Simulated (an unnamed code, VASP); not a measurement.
# TiB2 (TiB2 strained to the junction's net) in two plane-wave programs

Aim: how closely do two programs agree when they are given the same cell, functional and k mesh? The structure shown is the end of the unnamed-code relaxation below.

Program: the unnamed code. Level of theory: plane waves, with VASP 6.6.1 beside it; PBE with D3(BJ). Results are calculated unless marked as measured.

**1. Set-up**

Symmetry: P6/mmm, No. 191, hexagonal system. Conventional cell: a = 3.120 Å, b = 3.120 Å, c = 3.128 Å, α = 90.00°, β = 90.00°, γ = 120.00°. Nearest to Ti lie 12 B at 2.39 Å. B has 3 B at 1.80 Å and 6 Ti at 2.39 Å nearest. Farther neighbours are not listed.

**2. The unnamed code: relaxation, PBE with D3(BJ)**

The unnamed code runs on its default PAW (the set named soft_2) files.

This run makes the geometry at which the two programs are then compared.

The input, input.yaml:

```yaml
crystal:
  lattice:
    - [3.12, 0.0, 0.0]
    - [-1.56, 2.7019992598, 0.0]
    - [0.0, 0.0, 3.1628415842]
  atoms:
    - { symbol: Ti, position: [0.0, 0.0, 0.0] }
    - { symbol: B, position: [0.3333333333, 0.6666666667, 0.5] }
    - { symbol: B, position: [0.6666666667, 0.3333333333, 0.5] }
kpoints:
  mp_grid: { grid: [12, 12, 10] }
scf:
  occupations: { method: fermi_dirac, width: 0.1 }
  max_iter: 150
hamiltonian:
  xc: pbe
  dispersion: d3bj
relax:
  f_tol: 0.01
  max_steps: 40
  cell: { fix: [a, b, angles] }
```

The run is started by

```console
> dft run input.yaml --threads 4 --pin off --max-ram 16384MiB --backend cpu --events-out ev --progress --plain --runs-dir out
```

Numbers of over 12 decimals in the logs are rounded to 6 here.

Output:

```text
Engine: dft, aarch64-unknown-linux-gnu
Pseudopotentials: kind: paw
Pseudopotential: Ti, paw, valence charge 12, recommended cutoff 420 eV (normal), Ti.paw
Pseudopotential: B, paw, valence charge 3, recommended cutoff 420 eV (normal), B.paw
Functional definition: PBE
  parameter kappa = 0.804
  parameter beta = 0.066725
  exchange = pbe_x(kappa = kappa, mu = beta*pi^2/3)
  correlation = pbe_c(beta = beta)
Crystal: 3 atoms, lattice volume = 26.664 Å³
Basis set: ecut = 420 eV, 527 PW (Γ), exchange–correlation on 48×48×48 points (8 copies of the dense FFT grid, shifted against one another)
Bands: 13, of which v1, the nominal top of the filled ones, is band 9 counted from 1 (8 counted from 0)
Symmetry: 24 space group operations
Space group: P6/mmm (ITA 191), of the structure as read, at distance tolerance 3.0e-5 Å
k-points: 114 of 1440
Non-local potential: Ti, projectors of the file, l = 0: 3, l = 1: 2, l = 2: 3, l = 3: 1
Non-local potential: B, projectors of the file, l = 0: 2, l = 1: 2, l = 2: 1
PAW form: soft (Blöchl's): semilocal exchange-correlation on the pseudo side does not see the compensation charge
PAW one-centre angular grid: Ti, 590 points (default); XC on 64 Gauss nodes
PAW one-centre angular grid: B, 110 points (default); XC on 64 Gauss nodes
Initial density: superposition of atomic densities (neutral atoms: chi_scale 0, normalization atom), corrected by the library's trained network
Initial wavefunctions: pseudopotential atomic-orbital guess
Functional: x = pbe(κ = 0.804, μ = 0.219515), c = pbe(β = 0.066725)
SCF iter   1: F=—  HF=-2815.824136 eV  |F-HF|=—  |Δ(HF+E_count)|=         —  Δρ=3.25e-3  dr2=2.44e-3  ethr=1.77e-3  ⟨swp⟩=4.3  Hψ=7199  notcnv=0
preconditioner: auto → none  [metal: Δε(μ)=0.063 eV  Ē_g=7.938 eV  σ=0.100 eV  W_gap=0.15  n_scr=8 (ndim 8)  ℏωp=22.7 eV  f_vac=0.000  D(μ)=0.40/eV (n_scr^D=0)  sad-step TF]
SCF iter   2: F=—  HF=-2815.823516 eV  |F-HF|=—  |Δ(HF+E_count)|=   6.20e-4  Δρ=1.83e-3  dr2=8.31e-4  ethr=1.36e-5  ⟨swp⟩=1.1  Hψ=2444  notcnv=0
SCF iter   3: F=—  HF=-2815.823372 eV  |F-HF|=—  |Δ(HF+E_count)|=   1.44e-4  Δρ=1.42e-4  dr2=5.26e-6  ethr=4.62e-6  ⟨swp⟩=2.4  Hψ=1949  notcnv=0
SCF iter   4: F=—  HF=-2815.823373 eV  |F-HF|=—  |Δ(HF+E_count)|=   1.02e-6  Δρ=2.95e-5  dr2=1.88e-7  ethr=2.92e-8  ⟨swp⟩=2.7  Hψ=2491  notcnv=0
iter 5 did not close the SCF: its close was put off for the readings that it lacked (scf_convergence_deferred on its scf_iter line)
SCF iter   5: F=-2815.823373 eV  HF=-2815.823373 eV  |F-HF|=8.82e-11  |Δ(HF+E_count)|=   9.00e-9  Δρ=2.34e-6  dr2=6.92e-10  ethr=1.05e-9  ⟨swp⟩=3.0  Hψ=2541  notcnv=0
SCF iter   6: F=-2815.823373 eV  HF=-2815.823373 eV  |F-HF|=5.91e-12  |Δ(HF+E_count)|=  2.48e-10  Δρ=3.06e-7  dr2=1.15e-11  ethr=3.85e-12  ⟨swp⟩=1.0  Hψ=4273  notcnv=0
SCF 1 converged in 6 iterations: F = -2815.823373 eV  dr2 = 1.15e-11
  greatest PAW one-centre occupation: 0.999 electrons in one spin orbital (limit 2), on the Ti atom at site 0 (counted from 0), in its partial waves of l = 0
relax step   1: F+E_penalty+E_count = -2815.82337329 eV  Δ(F+E_penalty+E_count) = +0.000e0 eV  max|allowed force component| = 2.035e-16 eV/Å  Δτ_max = 0.0000 Å  P = -17.787 GPa  Ω = 26.664 Å³  fix = [a, b, alpha, beta, gamma]  reactions: a -24.325, b -24.325 GPa  (6 SCF iters, dr2 threshold 1.00e-7 eV, accepted)
[...]
relax step   2: F+E_penalty+E_count = -2815.82813261 eV  Δ(F+E_penalty+E_count) = -4.759e-3 eV  max|allowed force component| = 2.961e-16 eV/Å  Δτ_max = 0.0000 Å  P = -15.481 GPa  Ω = 26.336 Å³  energy of the carried Pulay correction = +4.081e-4 eV  fix = [a, b, alpha, beta, gamma]  reactions: a -23.473, b -23.473 GPa  (6 SCF iters, dr2 threshold 3.00e-7 eV, accepted)
[...]
relax step   3: F+E_penalty+E_count = -2815.82814112 eV  Δ(F+E_penalty+E_count) = -8.509e-6 eV  max|allowed force component| = 3.516e-16 eV/Å  Δτ_max = 0.0000 Å  P = -15.712 GPa  Ω = 26.368 Å³  energy of the carried Pulay correction = +3.685e-4 eV  fix = [a, b, alpha, beta, gamma]  reactions: a -23.560, b -23.560 GPa  (6 SCF iters, dr2 threshold 3.00e-7 eV, accepted)
[...]
relax step   4: F+E_penalty+E_count = -2815.82780235 eV  Δ(F+E_penalty+E_count) = +3.388e-4 eV  max|allowed force component| = 3.516e-16 eV/Å  Δτ_max = 0.0000 Å  P = -15.726 GPa  Ω = 26.368 Å³  fix = [a, b, alpha, beta, gamma]  reactions: a -23.569, b -23.569 GPa  stress off target by 4.03e-2 GPa on what of the cell is left free  SCF on the basis re-selected at this cell (its energy is not comparable with the rows above)  (8 SCF iters)
basis re-selected at this cell: Δ(F+E_penalty+E_count) = +3.388e-4 eV, ΔP = -0.015 GPa vs the last step (what re-selecting the basis moved, of the pressure what is left beyond the Pulay correction that the steps carried, after the strain that the cell walked since its last selection, with what the two solves' SCF thresholds leave and, on support functions, any second-order correction that the steps lacked; it is no m [...]
SCF converged after 8 iterations
Free energy (F): -2815.827802 eV
Harris-Foulkes:  -2815.827802 eV  (|F-HF|=9.09e-13)
Internal energy: -2815.814511 eV  (E = F + TS)
E sigma→0 (E₀):  -2815.821157 eV
Entropy (-TS):   -0.013291 eV (-4.430 meV/atom)
Fermi energy:    14.730078 eV
--- Per-component energies (eV) ---
  E_band       = -100.442214
  E_kinetic    = 373.144059
  E_local      = -804.014236  (includes V_loc(G=0)·N_el)
  E_nonlocal   = 28.492929
  E_hartree    = 339.650386
  E_xc         = -164.200061
  E_vxc        = -201.633736  (∫ρ·V_xc dr)
  E_paw        = -1204.449188  (= ΣΔE_a)
  E_vpaw       = -175.732113  (= ΣTr[D̂ρ^β])
  E_aug_tail   = 0.000110  (compensation charges beyond the density's cutoff)
  E_ewald      = -1383.215907
  E_disp       = -1.222603  (pairwise vdW)
  E_smearing   = -0.013291  (= −TS)
  E_closure    = 0.000000  (closes the sum)
  Σ components = -2815.827802   (vs F -2815.827802, Δ=0.00e0)
--- Forces (eV/Å), atoms counted from 1 ---
  atom   1  Ti     0.00000000     0.00000000     0.00000000
  atom   2  B      0.00000000     0.00000000     0.00000000
  atom   3  B      0.00000000    -0.00000000    -0.00000000
  max |Σ_I F_I| component: 1.11e-16 eV/Å
--- Stress (GPa, compression-positive) ---
      -23.569363       0.000000       0.000000
        0.000000     -23.569363      -0.000000
        0.000000      -0.000000      -0.040273
  P = ⅓ Tr σ = -15.7263 GPa (-157.263 kbar)
--- Relaxed structure (3 steps of the walk, 3 accepted, 1 SCFs on fresh bases) ---
  F+E_penalty+E_count = -2815.82780235 eV   max|allowed force component| = 3.516e-16 eV/Å   (the final SCF, on the basis selected at the relaxed cell)
  cell:  # Å, volume = 26.3678 Å³
    - [3.120000, 0, 0]
    - [-1.560000, 2.701999, 0]
    - [0, 0, 3.127769]
  atoms:
    - { symbol: Ti, position: [0, 0, 0] }
    - { symbol: B, position: [0.333333, 0.666667, 0.500000] }
    - { symbol: B, position: [0.666667, 0.333333, 0.500000] }
```

It took 3.3 s on 4 threads of Arm Neoverse V1, shared host; peak memory 0.36 GiB.

**3. VASP: single point, PBE with D3(BJ)**

The same cell, functional, mesh and smearing now go to VASP, with its own data sets.

Lines of VASP's logs that name or quote its potential files are left out.

The input, INCAR:

```
SYSTEM = TiB2
PREC = Accurate
ENCUT = 500
EDIFF = 1E-06
NELM = 120
ISMEAR = -1
SIGMA = 0.1
LREAL = .FALSE.
ALGO = Normal
GGA = PE
IVDW = 12
NBANDS = 15
LASPH = .TRUE.
LORBIT = 11
LWAVE = .FALSE.
LCHARG = .FALSE.
ISIF = 2
GGA_COMPAT = .FALSE.
```

The input, POSCAR:

```
TiB2
1.0
    3.1200000000      0.0000000000      0.0000000000
   -1.5600000000      2.7019992598      0.0000000000
    0.0000000000      0.0000000000      3.1277692367
Ti B
1 2
Direct
    0.0000000000      0.0000000000      0.0000000000
    0.3333333333      0.6666666667      0.5000000000
    0.6666666667      0.3333333333      0.5000000000
```

The input, KPOINTS:

```
Automatic mesh
0
Gamma
12 12 10
0 0 0
```

PAW data sets: Ti_sv and B (PBE family, release 64).

The run is started by

```console
> mpirun -np 1 vasp_std
```

Output:

```text
[banner, memory and clock lines left out]
running    1 mpi-ranks, on    1 nodes
 distrk:  each k-point on    1 cores,    1 groups
 distr:  one band on    1 cores,    1 groups

 POSCAR found type information on POSCAR TiB
 POSCAR found :  2 types and       3 ions
 LDA part: xc-table for (Slater+PW92), standard interpolation
 POSCAR, INCAR and KPOINTS ok, starting setup
 FFT: planning ... GRIDC
 FFT: planning ... GRID_SOFT
 FFT: planning ... GRID
 WAVECAR not read
 entering main loop
       N       E                     dE             d eps       ncg     rms          rms(c)
DAV:   1     0.119317638088E+03    0.11932E+03   -0.88681E+03  3427   0.133E+03
DAV:   2    -0.215845580462E+02   -0.14090E+03   -0.13655E+03  3630   0.349E+02
DAV:   3    -0.289188016665E+02   -0.73342E+01   -0.72669E+01  5008   0.781E+01
DAV:   4    -0.291100188443E+02   -0.19122E+00   -0.19114E+00  4141   0.111E+01
DAV:   5    -0.291149758616E+02   -0.49570E-02   -0.49566E-02  5137   0.150E+00    0.163E+01
DAV:   6    -0.243515469537E+02    0.47634E+01   -0.20926E+01  4821   0.503E+01    0.369E+00
DAV:   7    -0.243416607389E+02    0.98862E-02   -0.12124E+00  3760   0.127E+01    0.323E+00
DAV:   8    -0.243446215772E+02   -0.29608E-02   -0.99984E-02  5715   0.273E+00    0.757E-01
DAV:   9    -0.243418052929E+02    0.28163E-02   -0.41422E-02  4322   0.266E+00    0.248E-01
DAV:  10    -0.243412886952E+02    0.51660E-03   -0.32832E-03  4105   0.726E-01    0.602E-02
DAV:  11    -0.243413317511E+02   -0.43056E-04   -0.42705E-04  4712   0.241E-01    0.695E-02
DAV:  12    -0.243412913969E+02    0.40354E-04   -0.13124E-04  3994   0.149E-01    0.204E-02
DAV:  13    -0.243412911448E+02    0.25201E-06   -0.84227E-06  5139   0.268E-02
   1 F= -.25563604E+02 E0= -.25556945E+02  d E =-.133181E-01
```

OUTCAR, selected parts (step 3):

```text
ion  position               nearest neighbor table
   1  0.000  0.000  0.000-   2 2.39   3 2.39   2 2.39   3 2.39   2 2.39   2 2.39   3 2.39   3 2.39
                             3 2.39   3 2.39   2 2.39   2 2.39
   2  0.333  0.667  0.500-   3 1.80   3 1.80   3 1.80   1 2.39   1 2.39   1 2.39   1 2.39   1 2.39
                             1 2.39
   3  0.667  0.333  0.500-   2 1.80   2 1.80   2 1.80   1 2.39   1 2.39   1 2.39   1 2.39   1 2.39
                             1 2.39

  LATTYP: Found a hexagonal cell.
 ALAT       =     3.1200000000
 C/A-ratio  =     1.0024901400

 Subroutine GETGRP returns: Found 24 space group operations
 (whereof 24 operations were pure point group operations)

The static configuration has the point symmetry D_6h.

 Found    114 irreducible k-points:

   k-points           NKPTS =    114   k-points in BZ     NKDIM =    114   number of bands    NBANDS=     15

   dimension x,y,z NGX =    24 NGY =   24 NGZ =   24
   dimension x,y,z NGXF=    48 NGYF=   48 NGZF=   48

   ENCUT  =  500.0 eV  36.75 Ry    6.06 a.u.   5.69  5.69  5.70*2*pi/ulx,y,z

   NELECT =      18.0000    total number of electrons

 k-points in reciprocal lattice and weights: Automatic mesh
   0.00000000  0.00000000  0.00000000       0.001
   0.08333333  0.00000000  0.00000000       0.004
   0.16666667  0.00000000  0.00000000       0.004
   0.25000000  0.00000000  0.00000000       0.004
   0.33333333  0.00000000  0.00000000       0.004
   0.41666667  0.00000000  0.00000000       0.004
   0.50000000  0.00000000  0.00000000       0.002
   0.08333333  0.08333333  0.00000000       0.004
   0.16666667  0.08333333  0.00000000       0.008
[...]
0.33333333  0.25000000  0.50000000       0.008
   0.33333333  0.33333333  0.50000000       0.001

 average (electrostatic) potential at core
       1 -71.2367       2 -22.8263       3 -22.8263

 E-fermi :   9.6975

 k-point     1 :       0.0000    0.0000    0.0000
  band No.  band energies     occupation
    ...
      5      -3.5639      2.00000
      6       6.7859      2.00000
      7       6.7859      2.00000
      8       7.8172      2.00000
      9       8.1112      2.00000
     10      11.5876      0.00000
     11      11.5876      0.00000
     12      13.6066      0.00000
     13      13.6066      0.00000
     14      14.8954      0.00000
    ...

 k-point     2 :       0.0833    0.0000    0.0000
  band No.  band energies     occupation
    ...
      5      -3.4360      2.00000
      6       6.4184      2.00000
      7       6.7724      2.00000
      8       7.8564      2.00000
      9       7.9789      2.00000
     10      11.5544      0.00000
     11      11.8440      0.00000
     12      12.9713      0.00000
     13      13.0466      0.00000
     14      15.4932      0.00000
    ...

 k-point     3 :       0.1667    0.0000    0.0000
  band No.  band energies     occupation
    ...
      5      -3.0596      2.00000
      6       5.4820      2.00000
      7       6.7219      2.00000
      8       7.6921      2.00000
      9       7.9350      2.00000
     10      11.4650      0.00000
     11      12.1951      0.00000
     12      12.4364      0.00000
     13      12.4600      0.00000
     14      16.0973      0.00000
    ...

 Edisp (eV)   -1.22231

  Total      -3.83541    -3.83541     0.03584     0.00000     0.00000     0.00000
  in kB    -233.04950  -233.04950     2.17758     0.00000     0.00000     0.00000
  external pressure =     -154.64 kB  Pullay stress =        0.00 kB

  energy-cutoff  :      500.00
  volume of cell :       26.37
      direct lattice vectors                 reciprocal lattice vectors
     3.120000000  0.000000000  0.000000000     0.320512821  0.185048163  0.000000000
    -1.560000000  2.701999260  0.000000000     0.000000000  0.370096326  0.000000000
     0.000000000  0.000000000  3.127769237     0.000000000  0.000000000  0.319716681

 POSITION                                       TOTAL-FORCE (eV/Angst)
 -----------------------------------------------------------------------------------
      0.00000      0.00000      0.00000        -0.000000      0.000000     -0.000000
     -0.00000      1.80133      1.56388         0.000000      0.000000     -0.000000
      1.56000      0.90067      1.56388        -0.000000     -0.000000      0.000000
 -----------------------------------------------------------------------------------
    total drift:                               -0.000000      0.000000      0.000000

  FREE ENERGIE OF THE ION-ELECTRON SYSTEM (eV)
  ---------------------------------------------------
  free  energy   TOTEN  =       -25.5636037898 eV

  energy  without entropy=      -25.5502857182  energy(sigma->0) =      -25.55694475

 total charge
# of ion       s       p       d       tot
------------------------------------------
    1        2.172   6.203   2.028  10.402
    2        0.671   1.269   0.000   1.939
    3        0.671   1.269   0.000   1.939
--------------------------------------------------
tot          3.513   8.740   2.028  14.281

[... 3 further parts left out ...]
```

The run ends at a pressure of -15.46 GPa.

**4. Differences**

Known differences besides the potentials themselves: the cutoff is 420 eV in the unnamed code and 500 eV in VASP; the unnamed code's pressure holds a Pulay correction, VASP's none. Total energies have different zeros and are not compared.

The two programs side by side:

```
      quantity  unnamed   VASP  difference
pressure (GPa)  -15.73  -15.46       -0.26
```

**5. Outcome**

| Property | Result |
| --- | --- |
| difference in pressure (single point, PBE with D3(BJ)) | -0.26 GPa |

**Reading.** The difference in pressure is -0.26 GPa (single point, PBE with D3(BJ)), within the 1 GPa picked in this series as the mark of a large difference. How closely two codes agree says nothing of how well the functional describes the real material.

[Lines on the potential files, build, host, timing and source positions are cut from VASP's logs without a mark.]

[Logs are printed without paths, hosts, clocks, repeated set-up lines and the standing remarks that a program may print on its own settings, such as how far it seeks lower states.]

[Hosts, paths, dates, database ids (printed as entryN), source tags and the programs' standing remarks are cut or masked in the printed files.]

[VASP runs that did not converge can be left out without a line of their own.]
